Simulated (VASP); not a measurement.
# MgSe (relaxed from the wurtzite structure, space group P6_3mc): computed properties

Calculation: r2SCAN meta-GGA, VASP's PBE PAW potentials (set 64) (plane waves; VASP).

* **space group**: P6_3mc (186)
* **cell**: a = b = 4.2152 Å, c = 6.8065 Å, α = β = 90.00°, γ = 120.00°
* **volume per atom**: 26.18 Å^3/atom
* **band gap (over mesh and band path)**: 3.36 eV
* **smallest direct gap (over mesh and band path)**: 3.36 eV
* **band-edge character**: direct, Γ to Γ
* **density**: 3.27 g/cm³

Space group P6₃mc (No. 186); a = 4.215 Å, b = 4.215 Å, c = 6.806 Å, α = 90.00°, β = 90.00°, γ = 120.00°

```json
[
 {"atom": "Mg", "site": "2b", "symmetry": "3m.", "x": "0.6667", "y": "0.3333", "z": "0.4981"},
 {"atom": "Se", "site": "2b", "symmetry": "3m.", "x": "0.3333", "y": "0.6667", "z": "0.3769"}
]
```

The structure was generated: MgSe was put into the wurtzite type (P6_3mc), which need not be its known phase. It was relaxed first. Symmetry was kept, so distortions that lower it aren't found.
